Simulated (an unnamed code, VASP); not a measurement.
# Cross-check of SnSe2 between VASP and the unnamed code

Aim: how closely do two programs agree when they are given the same cell, functional and k mesh? The cell is taken from a series of runs on this material, whose earlier steps may have relaxed, scaled, displaced or heated it; both programs get it as it stands.

Main program and level: unnamed code; plane waves, with VASP 6.6.1 beside it; PBE.

## Step 1: Set-up

The cell holds 3 atoms: 1 Sn and 2 Se. Its edges and angles: a = 3.870 Å, b = 3.870 Å, c = 30.460 Å, α = 90.0°, β = 90.0°, γ = 120.0°. Vacuum lies along c.

## Step 2: unnamed code: zone-centre phonons, PBE, pair 1

The unnamed code runs on its PAW soft_1 files.

Second derivatives magnify differences that forces hide, and they need a tight electronic threshold.

The input, input.yaml:

```yaml
crystal:
  lattice:
    - [3.8700787889, 0.0, 0.0]
    - [-1.9350393945, 3.3515865458, 0.0]
    - [0.0, 0.0, 30.46]
  atoms:
    - { symbol: Sn, position: [0.3333333333, 0.6666666667, 0.3282994091] }
    - { symbol: Se, position: [0.6666666667, 0.3333333333, 0.384716437] }
    - { symbol: Se, position: [0.6666666667, 0.3333333333, 0.2718823811] }
  periodic: [true, true, false]
kpoints:
  mp_grid: { grid: [12, 12, 1] }
hamiltonian:
  xc: pbe
  pseudopotentials: { kind: paw, paw: { folder: soft_1 } }
scf:
  occupations: { method: gaussian, width: 0.1 }
output:
  eigenvalues: true
phonons:
  method: dfpt
```

On the command line:

```console
> dft run input.yaml --threads 4 --pin off --max-ram 16384MiB --backend cpu --events-out ev --progress --plain --runs-dir out
```

Numbers of over 12 decimals in the logs are rounded to 6 here.

What it wrote:

```text
Warning: crystal.symmetry: narrowed to the stabiliser of the run's FFT grids — unitary ops 12 → 6. A phonons.method: dfpt run fills in the rows of the dynamical matrix that it does not solve by its symmetry operations, which is exact only for operations that map its FFT grids onto themselves: filled in by any other, the frequencies could depend on the order in which like atoms are typed, or, by more than the grids' own error, on where the crystal sits among the grids' points. Excluded: 6 operations. The run can therefore solve more perturbations, solve them on more k-points, or both, and cost more. [rest of the remark cut]
Engine: dft, aarch64-unknown-linux-gnu
Pseudopotentials: kind: paw
Pseudopotential: Sn, paw, valence charge 14, recommended cutoff 420 eV (normal), soft_1/Sn.paw
Pseudopotential: Se, paw, valence charge 16, recommended cutoff 420 eV (normal), soft_1/Se.paw
Functional definition: PBE
  parameter kappa = 0.804
  parameter beta = 0.066725
  exchange = pbe_x(kappa = kappa, mu = beta*pi^2/3)
  correlation = pbe_c(beta = beta)
Crystal: 3 atoms, lattice volume = 395.094 Å³
Basis set: ecut = 420 eV, 7745 PW (Γ), exchange–correlation on 54×54×432 points (8 copies of the dense FFT grid, shifted against one another)
Bands: 28, of which v1, the nominal top of the filled ones, is band 23 counted from 1 (22 counted from 0)
Symmetry: 12 space group operations
k-points: 43 of 144 (irreducible under 2 space group operations, time reversal used)
Non-local potential: Sn, projectors of the file, l = 0: 2, l = 1: 2, l = 2: 2, l = 3: 1
Non-local potential: Se, projectors of the file, l = 0: 2, l = 1: 2, l = 2: 3, l = 3: 1
PAW form: soft (Blöchl's): semilocal exchange-correlation on the pseudo side does not see the compensation charge
PAW one-centre angular grid: Sn, 590 points (default); XC on 64 Gauss nodes
PAW one-centre angular grid: Se, 590 points (default); XC on 64 Gauss nodes
Initial density: superposition of atomic densities (neutral atoms: chi_scale 0, normalization atom)
Initial wavefunctions: pseudopotential atomic-orbital guess
Functional: x = pbe(κ = 0.804, μ = 0.219515), c = pbe(β = 0.066725)
iter 1 solved again at ethr=3.09e-3 eV; its pass at ethr=3.10e-3 eV (dr2=1.42e0 eV) is discarded
SCF iter   1: F=—  HF=-16963.057360 eV  |F-HF|=—  |Δ(HF+E_count)|=         —  Δρ=1.37e-2  dr2=1.44e0  ethr=3.09e-3  ⟨swp⟩=1.0  Hψ=9318  notcnv=0
preconditioner: auto → Resta (q_TF=auto, 1.906 Å⁻¹)  ε∞=1.6  [insulator: Δε(μ)=0.433 eV  Ē_g=9.379 eV  σ=0.100 eV  W_gap=1.00  n_scr=36 (ndim 8)  ℏωp=7.5 eV  f_vac=0.763  D(μ)=0.00/eV (n_scr^D=0)  ε∞_Penn≈1.6  vacuum switching on, ρ_ref=6.4e-3 e/Å³]
SCF iter   2: F=—  HF=-16962.708333 eV  |F-HF|=—  |Δ(HF+E_count)|=   3.49e-1  Δρ=5.92e-3  dr2=2.16e-1  ethr=3.09e-3  ⟨swp⟩=4.5  Hψ=2324  notcnv=0
preconditioner: auto → LDOS  [metal: Δε(μ)=0.052 eV  Ē_g=9.103 eV  σ=0.100 eV  W_gap=0.29  n_scr=36 (ndim 8)  ℏωp=7.5 eV  f_vac=0.765  D(μ)=0.67/eV (n_scr^D=4)  β→1.0]
SCF iter   3: F=—  HF=-16962.685353 eV  |F-HF|=—  |Δ(HF+E_count)|=   2.30e-2  Δρ=2.54e-3  dr2=8.16e-2  ethr=4.69e-4  ⟨swp⟩=4.2  Hψ=3185  notcnv=0  defer=33
SCF iter   4: F=—  HF=-16962.669461 eV  |F-HF|=—  |Δ(HF+E_count)|=   1.59e-2  Δρ=6.41e-4  dr2=2.91e-3  ethr=1.77e-4  ⟨swp⟩=3.0  Hψ=1862  notcnv=0  defer=33
SCF iter   5: F=—  HF=-16962.668911 eV  |F-HF|=—  |Δ(HF+E_count)|=   5.50e-4  Δρ=1.53e-4  dr2=5.33e-5  ethr=6.32e-6  ⟨swp⟩=3.6  Hψ=2712  notcnv=0  defer=33
SCF iter   6: F=—  HF=-16962.668942 eV  |F-HF|=—  |Δ(HF+E_count)|=   3.17e-5  Δρ=5.47e-5  dr2=6.15e-6  ethr=1.16e-7  ⟨swp⟩=2.5  Hψ=2323  notcnv=0  defer=33
SCF iter   7: F=—  HF=-16962.668953 eV  |F-HF|=—  |Δ(HF+E_count)|=   1.10e-5  Δρ=6.95e-6  dr2=1.56e-7  ethr=1.34e-8  ⟨swp⟩=3.0  Hψ=1809  notcnv=0  defer=33
SCF iter   8: F=—  HF=-16962.668993 eV  |F-HF|=—  |Δ(HF+E_count)|=   3.98e-5  Δρ=1.43e-6  dr2=6.57e-9  ethr=3.39e-10  ⟨swp⟩=3.1  Hψ=2558  notcnv=0  defer=33
SCF iter   9: F=—  HF=-16962.668993 eV  |F-HF|=—  |Δ(HF+E_count)|=   1.11e-8  Δρ=4.69e-7  dr2=8.03e-10  ethr=1.43e-11  ⟨swp⟩=3.1  Hψ=2107  notcnv=0  defer=33
SCF iter  10: F=—  HF=-16962.668993 eV  |F-HF|=—  |Δ(HF+E_count)|=  3.53e-10  Δρ=5.71e-8  dr2=1.11e-11  ethr=1.75e-12  ⟨swp⟩=3.0  Hψ=1896  notcnv=0  defer=33
SCF iter  11: F=-16962.668993 eV  HF=-16962.668993 eV  |F-HF|=0.00e0  |Δ(HF+E_count)|=  2.87e-10  Δρ=9.71e-9  dr2=4.93e-13  ethr=1.00e-12  ⟨swp⟩=18.8  Hψ=8229  notcnv=0
SCF 1 converged in 11 iterations: F = -16962.668993 eV  dr2 = 4.93e-13
  greatest PAW one-centre occupation: 1.000 electrons in one spin orbital (limit 2), on the Se atom at site 1 (counted from 0), in its partial waves of l = 2
DFPT response loops at Γ: preconditioner auto → none (partly filled bands, converged f_vac=0.766); β = 0.50; Broyden in place of MSR1
SCF converged after 11 iterations
Free energy (F): -16962.668993 eV
Harris-Foulkes:  -16962.668993 eV  (|F-HF|=0.00e0)
Internal energy: -16962.666442 eV  (E = F + TS)
E sigma→0 (E₀):  -16962.667718 eV
Entropy (-TS):   -0.002551 eV (-0.850 meV/atom)
Fermi energy:    -5.759377 eV
--- Per-component energies (eV) ---
  E_band       = -1505.179864
  E_kinetic    = 386.614485
  E_local      = -93288.539358  (includes V_loc(G=0)·N_el)
  E_nonlocal   = -563.620860
  E_hartree    = 46460.602016
  E_xc         = -293.624791
  E_vxc        = -257.792712  (∫ρ·V_xc dr)
  E_paw        = -8631.547084  (= ΣΔE_a)
  E_vpaw       = -703.045078  (= ΣTr[D̂ρ^β])
  E_aug_tail   = -0.000431  (compensation charges beyond the density's cutoff)
  E_ewald      = 38967.449580
  E_smearing   = -0.002551  (= −TS)
  E_closure    = 0.000000  (closes the sum)
  Σ components = -16962.668993   (vs F -16962.668993, Δ=0.00e0)
--- Band table (eV; the first three rows and the last of 43) ---
  k-point 0: bands = [... 19 lower, -6.6424, -6.6424, -5.8133, -5.8133, -5.4257, -2.4176, -1.8442, -1.8442, ... 1 higher]
  k-point 1: bands = [... 19 lower, -7.2514, -6.7670, -6.1753, -5.8626, -4.9705, -2.1159, -2.0337, -1.7001, ... 1 higher]
  k-point 2: bands = [... 19 lower, -7.4586, -7.0700, -6.6645, -5.9918, -4.6149, -2.5086, -1.3848 (-1.3848°), -1.3756, ... 1 higher]
  k-point 42: bands = [... 19 lower, -9.1258, -9.0097, -7.3738, -6.1143, -4.8408, -2.8154, -0.9666, -0.4158, ... 1 higher]
  ° read free of the cell's end (the report's vacuum.weakly_bound_levels)
--- Phonons (Γ-DFPT): 6 representative perturbations + reference, on 43 of 144 k-points (Σ response iterations 23) ---
  ASR residual: 9.185e-5 → 0.000e0 eV/Å²; symmetrization residual: 3.123e-5 eV/Å²
  The last average, over the group as it would stand without the narrowing to the FFT grids, took up to 1.234e-5 eV/Å² of the zone centre's force constants
  ASR residual per site (eV/Å²): 9.18e-5 1.77e-5 1.36e-5
  Γ frequencies (cm⁻¹): -92.97 -92.97 0.00 0.00 0.00 122.91 122.91 199.63 221.66
  non-analytic LO–TO correction: not included (Born effective charges unavailable; polar crystals: no LO–TO splitting at Γ)
```

Elapsed: 1.7 min, on 4 threads of Arm Neoverse V1, shared host; peak memory 1.9 GiB.

(Continued in part 2 of 3.)

[Lines on the potential files, build, host, timing and source positions are cut from VASP's logs without a mark.]

[Logs are printed without paths, hosts, clocks, repeated set-up lines and the standing remarks that a program may print on its own settings, such as how far it seeks lower states.]

[Hosts, paths, dates, database ids (printed as entryN), source tags and the programs' standing remarks are cut or masked in the printed files.]

[VASP runs that did not converge can be left out without a line of their own.]
